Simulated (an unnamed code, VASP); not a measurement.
# PtSe2 in two plane-wave programs, part 2 of 2

One calculation is typed for both programs; each brings its own data sets. How far apart do they land? The cell is taken from a series of runs on this material, whose earlier steps may have relaxed, scaled, displaced or heated it; both programs get it as it stands.

VASP 6.6.1 and the unnamed code.

So far: The structure; the unnamed code: zone-centre phonons, PBE.

## 3. VASP: zone-centre phonons, PBE

Level of this step: PBE; plane waves and PAW (Pt, Se) (VASP).

The same cell, functional, mesh and smearing now go to VASP, with its own data sets.

Lines of VASP's logs that name or quote its potential files are left out.

File INCAR:

```
SYSTEM = PtSe2
PREC = Accurate
ENCUT = 500
EDIFF = 1E-08
NELM = 120
ISMEAR = 1
SIGMA = 0.2
LREAL = .FALSE.
ALGO = Normal
GGA = PE
NBANDS = 17
LASPH = .TRUE.
LORBIT = 11
LWAVE = .FALSE.
LCHARG = .FALSE.
ISIF = 2
IBRION = 8
GGA_COMPAT = .FALSE.
NELMDL = -8
KPAR = 2
```

File POSCAR:

```
PtSe2
1.0
    3.6356522759      0.0000000000      0.0000000000
   -1.8178261380      3.1800529026      0.0000000000
    0.0000000000      0.0000000000     30.4600000000
Pt Se
1 2
Direct
    0.3352145918      0.6704291836      0.3282994091
    0.6657260374      0.3314520748      0.3763093191
    0.6657260374      0.3314520748      0.2802894992
```

File KPOINTS:

```
Automatic mesh
0
Gamma
15 15 1
0 0 0
```

The projector-augmented-wave data sets are Pt and Se (PBE family, release 64).

Started as:

```console
$ mpirun -np 2 vasp_std
```

Numbers of over 12 decimals in the logs are rounded to 6 here.

The log of the run:

```text
[banner, memory and clock lines left out]
running    2 mpi-ranks, on    1 nodes
 distrk:  each k-point on    1 cores,    2 groups
 distr:  one band on    1 cores,    1 groups

 POSCAR found type information on POSCAR PtSe
 POSCAR found :  2 types and       3 ions
 LDA part: xc-table for (Slater+PW92), standard interpolation
 POSCAR, INCAR and KPOINTS ok, starting setup
 FFT: planning ... GRIDC
 FFT: planning ... GRID_SOFT
 FFT: planning ... GRID
 WAVECAR not read
 entering main loop
       N       E                     dE             d eps       ncg     rms          rms(c)
DAV:   1     0.171015919362E+03    0.17102E+03   -0.65727E+03  2176   0.872E+02
DAV:   2     0.641950687572E+01   -0.16460E+03   -0.15645E+03  3622   0.157E+02
DAV:   3    -0.131441082974E+02   -0.19564E+02   -0.19363E+02  2709   0.678E+01
DAV:   4    -0.134932606508E+02   -0.34915E+00   -0.34715E+00  2875   0.107E+01
DAV:   5    -0.134993127116E+02   -0.60521E-02   -0.60470E-02  3036   0.134E+00
DAV:   6    -0.134994690413E+02   -0.15633E-03   -0.15633E-03  2978   0.196E-01
DAV:   7    -0.134994746696E+02   -0.56283E-05   -0.56283E-05  3299   0.306E-02
DAV:   8    -0.134994747512E+02   -0.81664E-07   -0.81493E-07  2998   0.291E-03    0.124E+01
DAV:   9    -0.131631893066E+02    0.33629E+00   -0.46499E+00  2928   0.161E+01    0.827E+00
DAV:  10    -0.130533322874E+02    0.10986E+00   -0.19511E+00  2653   0.129E+01    0.352E+00
DAV:  11    -0.129327197796E+02    0.12061E+00   -0.36036E-01  2625   0.504E+00    0.395E-01
DAV:  12    -0.129325004301E+02    0.21935E-03   -0.26037E-02  2862   0.110E+00    0.204E-01
DAV:  13    -0.129324298155E+02    0.70615E-04   -0.96938E-04  2872   0.216E-01    0.108E-01
DAV:  14    -0.129324033889E+02    0.26427E-04   -0.94243E-05  2853   0.637E-02    0.394E-02
[...]
DAV:  23    -0.129324933292E+02   -0.15178E-05   -0.35720E-08  2186   0.587E-04    0.341E-04
DAV:  24    -0.129324937583E+02   -0.42912E-06   -0.97578E-09  2261   0.298E-04    0.125E-04
DAV:  25    -0.129324940177E+02   -0.25939E-06   -0.31840E-09  2274   0.211E-04    0.451E-05
DAV:  26    -0.129324941618E+02   -0.14408E-06   -0.67898E-10  2271   0.135E-04    0.394E-05
DAV:  27    -0.129324942655E+02   -0.10374E-06    0.16007E-10  2241   0.580E-05    0.180E-05
DAV:  28    -0.129324942940E+02   -0.28422E-07    0.66230E-10  2253   0.637E-05    0.283E-05
DAV:  29    -0.129324943113E+02   -0.17385E-07    0.71840E-10  1786   0.454E-05    0.545E-06
DAV:  30    -0.129324943143E+02   -0.29147E-08    0.83624E-10  2132   0.116E-05
   1 F= -.12932494E+02 E0= -.12932170E+02  d E =-.972241E-03
 Linear response reoptimize wavefunctions to high precision
DAV:   1    -0.129324943161E+02   -0.18674E-08    0.84013E-10  1849   0.844E-06
DAV:   2    -0.129324943161E+02    0.11823E-10    0.85213E-10  2321   0.167E-06
 Linear response DOF=           6
 Linear response progress:
  Degree of freedom:   1/  6
       N       E                     dE             d eps       ncg     rms          rms(c)
RMM:   1    -0.257363931961E+00   -0.25736E+00   -0.27760E-01  6966   0.326E+00
RMM:   2    -0.252118988236E+00    0.52449E-02   -0.70974E-03  5973   0.485E-01    0.181E-01
RMM:   3    -0.252146744250E+00   -0.27756E-04   -0.35211E-04  5820   0.112E-01    0.110E-01
RMM:   4    -0.252754547134E+00   -0.60780E-03   -0.52337E-04  6180   0.126E-01    0.222E-02
RMM:   5    -0.252719699354E+00    0.34848E-04   -0.29965E-05  6159   0.344E-02    0.857E-03
RMM:   6    -0.252715237124E+00    0.44622E-05   -0.43738E-06  6387   0.116E-02    0.167E-03
RMM:   7    -0.252703378268E+00    0.11859E-04   -0.67214E-07  6552   0.506E-03    0.962E-04
RMM:   8    -0.252696549550E+00    0.68287E-05   -0.16293E-07  6723   0.119E-03    0.448E-04
RMM:   9    -0.252693411877E+00    0.31377E-05    0.93478E-08  6721   0.703E-04    0.963E-05
RMM:  10    -0.252692670939E+00    0.74094E-06    0.21549E-07  6745   0.229E-04    0.185E-05
RMM:  11    -0.252692859649E+00   -0.18871E-06    0.69513E-08  7186   0.708E-05    0.176E-05
RMM:  12    -0.252693110296E+00   -0.25065E-06    0.15941E-08  6763   0.524E-05    0.187E-06
RMM:  13    -0.252693148119E+00   -0.37823E-07    0.87517E-09  7140   0.304E-05    0.193E-06
RMM:  14    -0.252693125715E+00    0.22404E-07    0.51184E-09  6277   0.251E-05    0.491E-07
RMM:  15    -0.252693125357E+00    0.35716E-09    0.11243E-09  5776   0.243E-05    0.115E-07
 first order change of Fermi-energy  -0.69322E-03
 force on displaced ion       1 direction 1 :  -3.563  -0.073   0.000
 Linear response progress:
  Degree of freedom:   2/  6
       N       E                     dE             d eps       ncg     rms          rms(c)
RMM:   1    -0.257259350038E+00   -0.25726E+00   -0.27630E-01  3968   0.326E+00
RMM:   2    -0.252170629343E+00    0.50887E-02   -0.71538E-03  3374   0.486E-01    0.182E-01
RMM:   3    -0.252226768499E+00   -0.56139E-04   -0.33610E-04  3313   0.109E-01    0.111E-01
RMM:   4    -0.252855339456E+00   -0.62857E-03   -0.49580E-04  3582   0.124E-01    0.219E-02
RMM:   5    -0.252822400241E+00    0.32939E-04   -0.28736E-05  3562   0.326E-02    0.917E-03
RMM:   6    -0.252813013580E+00    0.93867E-05   -0.53056E-06  3734   0.138E-02    0.326E-03
RMM:   7    -0.252809112832E+00    0.39007E-05   -0.11880E-06  3726   0.493E-03    0.964E-04
RMM:   8    -0.252798082752E+00    0.11030E-04   -0.16651E-07  3813   0.231E-03    0.533E-04
[...]
RMM:   1    -0.291386381878E+00   -0.29139E+00   -0.25937E-01  4068   0.320E+00
RMM:   2    -0.285190782371E+00    0.61956E-02   -0.73510E-03  3427   0.541E-01    0.238E-01
RMM:   3    -0.285507455478E+00   -0.31667E-03   -0.16711E-03  3879   0.170E-01    0.157E-01
RMM:   4    -0.285008319815E+00    0.49914E-03   -0.76171E-04  3826   0.107E-01    0.109E-01
RMM:   5    -0.285413884631E+00   -0.40556E-03   -0.19683E-04  3780   0.775E-02    0.822E-03
RMM:   6    -0.285417229745E+00   -0.33451E-05   -0.54735E-06  3824   0.137E-02    0.439E-03
RMM:   7    -0.285412190840E+00    0.50389E-05   -0.21025E-06  3765   0.747E-03    0.111E-03
RMM:   8    -0.285407949188E+00    0.42417E-05   -0.17872E-07  3795   0.231E-03    0.660E-04
RMM:   9    -0.285404656491E+00    0.32927E-05   -0.26256E-08  3869   0.102E-03    0.159E-04
RMM:  10    -0.285405650286E+00   -0.99379E-06    0.15089E-08  3907   0.263E-04    0.116E-04
RMM:  11    -0.285406648246E+00   -0.99796E-06    0.94846E-08  3855   0.423E-04    0.541E-05
RMM:  12    -0.285406489819E+00    0.15843E-06    0.53388E-07  4016   0.124E-04    0.413E-05
RMM:  13    -0.285406071049E+00    0.41877E-06    0.31916E-07  3992   0.126E-04    0.171E-05
RMM:  14    -0.285406028851E+00    0.42198E-07    0.85880E-08  4114   0.120E-04    0.132E-05
RMM:  15    -0.285406048792E+00   -0.19941E-07   -0.34783E-07  4082   0.621E-05    0.481E-06
RMM:  16    -0.285406080179E+00   -0.31387E-07   -0.75351E-09  4078   0.428E-05    0.336E-06
RMM:  17    -0.285406113592E+00   -0.33413E-07   -0.30196E-08  3995   0.368E-05    0.277E-06
RMM:  18    -0.285406104887E+00    0.87043E-08    0.84571E-09  3918   0.261E-05    0.125E-06
 first order change of Fermi-energy   0.19836E-03
 force on displaced ion       1 direction 3 :  -0.000   0.001  -5.312
 Linear response progress:
  Degree of freedom:   4/  6
       N       E                     dE             d eps       ncg     rms          rms(c)
RMM:   1    -0.744010218634E-01   -0.74401E-01    0.51204E-02  9298   0.148E+00
RMM:   2    -0.735371850640E-01    0.86384E-03   -0.22075E-03  5941   0.238E-01    0.926E-02
RMM:   3    -0.734819726716E-01    0.55212E-04   -0.98757E-05  6261   0.532E-02    0.532E-02
RMM:   4    -0.734874566899E-01   -0.54840E-05   -0.31809E-05  6620   0.339E-02    0.789E-03
RMM:   5    -0.734980353266E-01   -0.10579E-04   -0.21350E-06  6911   0.772E-03    0.338E-03
RMM:   6    -0.734986019206E-01   -0.56659E-06   -0.13667E-07  6857   0.310E-03    0.124E-03
RMM:   7    -0.734984941993E-01    0.10772E-06   -0.23980E-07  6832   0.136E-03    0.408E-04
RMM:   8    -0.734980415475E-01    0.45265E-06   -0.21114E-08  6917   0.514E-04    0.106E-04
RMM:   9    -0.734980557337E-01   -0.14186E-07   -0.16784E-07  7003   0.159E-04    0.532E-05
RMM:  10    -0.734980938569E-01   -0.38123E-07   -0.91055E-09  6925   0.756E-05    0.224E-05
RMM:  11    -0.734981399067E-01   -0.46050E-07   -0.23148E-08  6871   0.536E-05    0.485E-06
RMM:  12    -0.734981449782E-01   -0.50715E-08   -0.12818E-08  7110   0.269E-05    0.182E-06
 first order change of Fermi-energy   0.19093E-03
 force on displaced ion       2 direction 1 :  -2.404  -0.020  -0.008
 Linear response progress:
  Degree of freedom:   5/  6
       N       E                     dE             d eps       ncg     rms          rms(c)
RMM:   1    -0.747268158228E-01   -0.74727E-01    0.51915E-02  5212   0.149E+00
RMM:   2    -0.737954996700E-01    0.93132E-03   -0.22432E-03  3371   0.242E-01    0.958E-02
RMM:   3    -0.737482735262E-01    0.47226E-04   -0.10141E-04  3571   0.551E-02    0.550E-02
RMM:   4    -0.737705581386E-01   -0.22285E-04   -0.37616E-05  3863   0.359E-02    0.122E-02
RMM:   5    -0.737719685902E-01   -0.14105E-05   -0.88885E-06  3883   0.115E-02    0.618E-03
RMM:   6    -0.737777861626E-01   -0.58176E-05   -0.56327E-07  3835   0.532E-03    0.131E-03
RMM:   7    -0.737773700541E-01    0.41611E-06   -0.17268E-07  3908   0.175E-03    0.542E-04
RMM:   8    -0.737770307539E-01    0.33930E-06   -0.75622E-08  3901   0.672E-04    0.299E-04
RMM:   9    -0.737766498538E-01    0.38090E-06   -0.90933E-09  3893   0.406E-04    0.646E-05
RMM:  10    -0.737766870654E-01   -0.37212E-07    0.14729E-08  3941   0.103E-04    0.289E-05
RMM:  11    -0.737767330026E-01   -0.45937E-07    0.15160E-08  3909   0.741E-05    0.944E-06
RMM:  12    -0.737767491839E-01   -0.16181E-07    0.27743E-08  4008   0.369E-05    0.634E-06
RMM:  13    -0.737767607505E-01   -0.11567E-07    0.36235E-08  3926   0.446E-05    0.353E-06
RMM:  14    -0.737767536862E-01    0.70643E-08    0.24673E-08  4096   0.323E-05    0.207E-06
 first order change of Fermi-energy   0.14360E-01
 force on displaced ion       2 direction 2 :   0.000  -2.455  -0.082
 Linear response progress:
  Degree of freedom:   6/  6
       N       E                     dE             d eps       ncg     rms          rms(c)
RMM:   1    -0.116150113555E+00   -0.11615E+00    0.52324E-02  4856   0.145E+00
RMM:   2    -0.115309386422E+00    0.84073E-03   -0.20748E-03  3529   0.249E-01    0.215E-01
RMM:   3    -0.115156121199E+00    0.15327E-03   -0.41116E-04  3852   0.933E-02    0.124E-01
RMM:   4    -0.115135712251E+00    0.20409E-04   -0.64633E-04  3990   0.971E-02    0.996E-02
RMM:   5    -0.114910499004E+00    0.22521E-03   -0.14492E-04  3878   0.500E-02    0.105E-02
RMM:   6    -0.114916321033E+00   -0.58220E-05   -0.46887E-06  3881   0.116E-02    0.550E-03
RMM:   7    -0.114922719966E+00   -0.63989E-05   -0.19089E-06  3800   0.746E-03    0.178E-03
RMM:   8    -0.114921865995E+00    0.85397E-06   -0.89216E-08  3866   0.149E-03    0.559E-04
RMM:   9    -0.114921093607E+00    0.77239E-06   -0.18256E-08  3908   0.652E-04    0.151E-04
RMM:  10    -0.114921459929E+00   -0.36632E-06   -0.10069E-08  3928   0.244E-04    0.752E-05
RMM:  11    -0.114922137574E+00   -0.67764E-06   -0.17482E-08  3932   0.220E-04    0.416E-05
RMM:  12    -0.114922609632E+00   -0.47206E-06   -0.16975E-09  3990   0.185E-04    0.241E-05
RMM:  13    -0.114922912065E+00   -0.30243E-06   -0.11718E-07  4079   0.119E-04    0.168E-05
RMM:  14    -0.114922998734E+00   -0.86669E-07   -0.67090E-08  4094   0.763E-05    0.820E-06
RMM:  15    -0.114923034012E+00   -0.35278E-07   -0.12232E-08  4114   0.433E-05    0.625E-06
RMM:  16    -0.114923051611E+00   -0.17600E-07   -0.31085E-08  4037   0.412E-05    0.385E-06
RMM:  17    -0.114923053026E+00   -0.14148E-08   -0.29492E-08  3867   0.310E-05    0.137E-06
 first order change of Fermi-energy  -0.89829E+00
 force on displaced ion       2 direction 3 :   0.000  -0.089  -6.679
 Linear response finished
```

OUTCAR, selected parts (step 3):

```text
ion  position               nearest neighbor table
   1  0.335  0.670  0.328-   3 2.56   2 2.56   3 2.57   3 2.57   2 2.57   2 2.57
   2  0.666  0.331  0.376-   1 2.56   1 2.57   1 2.57
   3  0.666  0.331  0.280-   1 2.56   1 2.57   1 2.57

  LATTYP: Found a base centered orthorhombic cell.
 ALAT       =     3.6356522759
 B/A-ratio  =     1.7493713157
 C/A-ratio  =     8.3781389661

 Subroutine GETGRP returns: Found  4 space group operations
 (whereof  2 operations were pure point group operations)

The static configuration has the point symmetry C_1h.
 The point group associated with its full space group is C_2v.

 Found     64 irreducible k-points:

   k-points           NKPTS =     64   k-points in BZ     NKDIM =     64   number of bands    NBANDS=     17

   dimension x,y,z NGX =    28 NGY =   28 NGZ =  224
   dimension x,y,z NGXF=    56 NGYF=   56 NGZF=  448

   ENCUT  =  500.0 eV  36.75 Ry    6.06 a.u.   6.63  6.68 55.54*2*pi/ulx,y,z

   NELECT =      22.0000    total number of electrons

 k-points in reciprocal lattice and weights: Automatic mesh
   0.00000000  0.00000000  0.00000000       0.004
   0.06666667  0.00000000  0.00000000       0.018
   0.13333333  0.00000000  0.00000000       0.018
   0.20000000  0.00000000  0.00000000       0.018
   0.26666667  0.00000000  0.00000000       0.018
   0.33333333  0.00000000  0.00000000       0.018
   0.40000000  0.00000000  0.00000000       0.018
   0.46666667  0.00000000  0.00000000       0.018
   0.00000000  0.06666667  0.00000000       0.009
[...]
0.00000000  0.46666667  0.00000000       0.009
   0.06666667  0.46666667  0.00000000       0.009

 average (electrostatic) potential at core
       1 -77.3439       2 -62.1194       3 -62.1194

  Total       -0.1426710     -0.2581279     -0.0128060      0.0000000      0.0000000      0.0000000
  in kB       -0.6490821     -1.1743539     -0.0582611      0.0000000      0.0000000      0.0000000
  external PRESSURE =      -0.6272324 kB  Pullay stress =       0.0000000 kB

  energy-cutoff  :      500.00
  volume of cell :      352.17
      direct lattice vectors                 reciprocal lattice vectors
     3.635652276  0.000000000  0.000000000     0.275053807  0.157230089  0.000000000
    -1.817826138  3.180052903  0.000000000     0.000000000  0.314460177  0.000000000
     0.000000000  0.000000000 30.460000000     0.000000000  0.000000000  0.032829941

 POSITION                                       TOTAL-FORCE (eV/Angst)
 -----------------------------------------------------------------------------------
     -0.00000      2.13200     10.00000        -0.000000      0.000015      0.000000
      1.81783      1.05404     11.46238         0.000000     -0.000007      0.000171
      1.81783      1.05404      8.53762         0.000000     -0.000007     -0.000171
 -----------------------------------------------------------------------------------
    total drift:                               -0.000000      0.000154     -0.000004

 Eigenvectors and eigenvalues of the dynamical matrix
 ----------------------------------------------------

   1 f  =    5.754238 THz    36.154943 2PiTHz  191.940713 cm-1    23.797605 meV
             X         Y         Z           dx          dy          dz
     -0.000000  2.132000 10.000000     0.000000   -0.003830   -0.000000
      1.817826  1.054035 11.462382    -0.000000    0.003144   -0.707095
      1.817826  1.054035  8.537618    -0.000000    0.003144    0.707095

   2 f  =    3.875989 THz    24.353554 2PiTHz  129.289061 cm-1    16.029793 meV
             X         Y         Z           dx          dy          dz
     -0.000000  2.132000 10.000000    -0.000000   -0.000000    0.660295
      1.817826  1.054035 11.462382     0.000000   -0.110840   -0.519345
      1.817826  1.054035  8.537618    -0.000000    0.110840   -0.519345

   3 f  =    3.166418 THz    19.895188 2PiTHz  105.620319 cm-1    13.095245 meV
             X         Y         Z           dx          dy          dz
     -0.000000  2.132000 10.000000     0.000000   -0.668565    0.000000
      1.817826  1.054035 11.462382    -0.000000    0.525826    0.004148
      1.817826  1.054035  8.537618    -0.000000    0.525826   -0.004148

   4 f  =    3.157193 THz    19.837231 2PiTHz  105.312634 cm-1    13.057097 meV
             X         Y         Z           dx          dy          dz
     -0.000000  2.132000 10.000000     0.669158    0.000000    0.000000
      1.817826  1.054035 11.462382    -0.525465   -0.000000   -0.000000
      1.817826  1.054035  8.537618    -0.525465   -0.000000    0.000000

   5 f  =    3.085524 THz    19.386921 2PiTHz  102.922013 cm-1    12.760698 meV
             X         Y         Z           dx          dy          dz
     -0.000000  2.132000 10.000000    -0.000000   -0.000000   -0.104791
      1.817826  1.054035 11.462382     0.000000   -0.698366    0.082431
      1.817826  1.054035  8.537618    -0.000000    0.698366    0.082431

   6 f  =    3.061949 THz    19.238791 2PiTHz  102.135612 cm-1    12.663196 meV
             X         Y         Z           dx          dy          dz
     -0.000000  2.132000 10.000000    -0.000000   -0.000000   -0.000000
      1.817826  1.054035 11.462382    -0.707107   -0.000000    0.000000
      1.817826  1.054035  8.537618     0.707107    0.000000    0.000000

   7 f/i=    0.001291 THz     0.008111 2PiTHz    0.043060 cm-1     0.005339 meV
             X         Y         Z           dx          dy          dz
     -0.000000  2.132000 10.000000     0.743120   -0.000000    0.000000
      1.817826  1.054035 11.462382     0.473166   -0.000000    0.000000
      1.817826  1.054035  8.537618     0.473166   -0.000000    0.000000

   8 f/i=    0.001387 THz     0.008715 2PiTHz    0.046269 cm-1     0.005737 meV
             X         Y         Z           dx          dy          dz
     -0.000000  2.132000 10.000000    -0.000000   -0.743644    0.000000
      1.817826  1.054035 11.462382    -0.000000   -0.472755   -0.000088
      1.817826  1.054035  8.537618    -0.000000   -0.472755    0.000088

   9 f/i=    0.001529 THz     0.009608 2PiTHz    0.051005 cm-1     0.006324 meV
             X         Y         Z           dx          dy          dz
     -0.000000  2.132000 10.000000    -0.000000    0.000000    0.743659
      1.817826  1.054035 11.462382    -0.000000    0.000006    0.472742
      1.817826  1.054035  8.537618    -0.000000   -0.000006    0.472742

 ELASTIC MODULI CONTR FROM IONIC RELAXATION (kBar)
 Direction    XX          YY          ZZ          XY          YZ          ZX
 --------------------------------------------------------------------------------
 XX        -157.1531    -67.8349   -152.5146      0.0000      0.0000      0.0000
 YY         -67.8349   -174.0808   -159.0451      0.0000     -0.0000     -0.0000
 ZZ        -152.5146   -159.0451   -208.0169      0.0000      0.0000     -0.0000
 XY           0.0000      0.0000      0.0000    -44.7197     -0.0000      0.0000
 YZ           0.0000     -0.0000      0.0000     -0.0000    -56.6347      0.0000
 ZX           0.0000     -0.0000     -0.0000      0.0000      0.0000    -56.6177
 --------------------------------------------------------------------------------
```

## 4. Comparison

Known differences besides the potentials themselves: the unnamed code cuts the interaction across the vacuum, VASP repeats the sheet without a dipole correction; the data sets hold 50 valence electrons in the unnamed code (on its PAW soft_1 files) and 22 in VASP; the cutoff is 420 eV in the unnamed code and 500 eV in VASP. Total energies have different zeros and are not compared.

Compared:

| quantity | unnamed code | VASP | difference |
| --- | --- | --- | --- |
| optical mode 1 (cm⁻¹) | 101.1 | 102.1 | -0.98 % |
| optical mode 2 (cm⁻¹) | 101.9 | 102.9 | -1.02 % |
| optical mode 3 (cm⁻¹) | 104.0 | 105.3 | -1.27 % |
| optical mode 4 (cm⁻¹) | 104.1 | 105.6 | -1.44 % |
| optical mode 5 (cm⁻¹) | 128.1 | 129.3 | -0.96 % |
| optical mode 6 (cm⁻¹) | 191.3 | 191.9 | -0.33 % |

Modes are paired by rising frequency, not by their patterns, so a pair may set unlike modes beside each other; they are those without the splitting of longitudinal modes. Where the cell holds vacuum, a pressure given here is an average over it and none of the material.

## 5. What came out

```json
{
  "r.m.s. difference of the optical zone-centre modes, each program's sorted by frequency (zone-centre phonons, PBE)": "1.2 cm⁻¹",
  "difference in optical mode 4 (zone-centre phonons, PBE)": "-1.4 %"
}
```

In words: The r.m.s. difference of the optical zone-centre modes, each program's sorted by frequency is 1.2 cm⁻¹ (zone-centre phonons, PBE). The data sets hold unlike numbers of valence electrons (50 in the unnamed code and 22 in VASP), so part of the differences may come from the potentials. Among the rows given in per cent, the largest difference of the zone-centre phonons, PBE pair is in optical mode 4, -1.4 %. How closely two codes agree says nothing of how well the functional describes the real material.

[Lines on the potential files, build, host, timing and source positions are cut from VASP's logs without a mark.]

[Logs are printed without paths, hosts, clocks, repeated set-up lines and the standing remarks that a program may print on its own settings, such as how far it seeks lower states.]

[Hosts, paths, dates, database ids (printed as entryN), source tags and the programs' standing remarks are cut or masked in the printed files.]

[VASP runs that did not converge can be left out without a line of their own.]
